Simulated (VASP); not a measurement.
Computed with PBE GGA, VASP's PBE PAW potentials (set 64) (plane waves; VASP 6.6.1).

The input files of a VASP run:

### KPOINTS
```
Automatic mesh
0
Gamma
7 7 4
0 0 0
```

**POSCAR**
```
TiS2
1
    1.7430220000    -3.0190020000     0.0000000000
    1.7430220000     3.0190020000     0.0000000000
    0.0000000000     0.0000000000     5.8271100000
Ti S
1 2
Direct
  0.0000000000   0.0000000000   0.0000000000
  0.3333330000   0.6666670000   0.2500000000
  0.6666670000   0.3333330000   0.7500000000
```

### INCAR
```
! general
SYSTEM   = TiS2
PREC     = Accurate
ENCUT    = 300   ! plane-wave cut-off (eV)
LREAL    = .FALSE.
LASPH    = .TRUE.

! electronic loop
EDIFF    = 1E-8
NELM     = 100
ALGO     = Normal
LMAXMIX  = 4   ! l cut-off of mixed one-centre charges

! smearing
ISMEAR   = -1   ! Fermi-Dirac
SIGMA    = 0.1

! functional
GGA      = PE   ! PBE

! ions
IBRION   = 8
NSW      = 1
ISIF     = 2

! output
LWAVE    = .FALSE.
LCHARG   = .FALSE.

! other
LEPSILON = .FALSE.
```

POTCAR, in this order: Ti_sv S (PBE.64 set). Program: vasp_std.

Output

File OUTCAR:
```


   1 f  =    9.986621 THz    62.747792 2PiTHz  333.117828 cm-1    41.301328 meV

   2 f  =    8.988993 THz    56.479510 2PiTHz  299.840540 cm-1    37.175472 meV

   3 f  =    6.188627 THz    38.884289 2PiTHz  206.430372 cm-1    25.594093 meV

   4 f  =    6.188626 THz    38.884281 2PiTHz  206.430327 cm-1    25.594087 meV

   5 f  =    0.059844 THz     0.376010 2PiTHz    1.996174 cm-1     0.247494 meV

   6 f  =    0.059844 THz     0.376010 2PiTHz    1.996174 cm-1     0.247494 meV

   7 f/i=    0.007319 THz     0.045986 2PiTHz    0.244133 cm-1     0.030269 meV

   8 f/i=    0.842843 THz     5.295740 2PiTHz   28.114221 cm-1     3.485718 meV

   9 f/i=    0.842843 THz     5.295741 2PiTHz   28.114227 cm-1     3.485718 meV

 ELASTIC MODULI CONTR FROM IONIC RELAXATION (kBar)
 Direction    XX          YY          ZZ          XY          YZ          ZX
 --------------------------------------------------------------------------------
 XX        -234.0511   -206.4221   -482.6650     -0.0000    -89.0929     -0.0000
 YY        -206.4221   -234.0509   -482.6648     -0.0000     89.0929     -0.0000
 ZZ        -482.6650   -482.6648  -1057.7964     -0.0000     -0.0000     -0.0000
 XY          -0.0000     -0.0000     -0.0000    -13.8145      0.0000    -75.8755
 YZ         -89.0929     89.0929     -0.0000      0.0000   -574.5820      0.0000
 ZX          -0.0000     -0.0000     -0.0000    -75.8755      0.0000   -416.7436
 --------------------------------------------------------------------------------
```
(Selected blocks of OUTCAR.)

At this cut-off the stress carries a Pulay error, which pulls relaxed volumes low.

The structure is a typed TiS2 crystal (P-3m1). The cell was not relaxed at this level. The run is one of a series of settings (EDIFF = 1E-8, IBRION = 8, LEPSILON = .FALSE., NSW = 1 against the base run), some of them coarse on purpose.
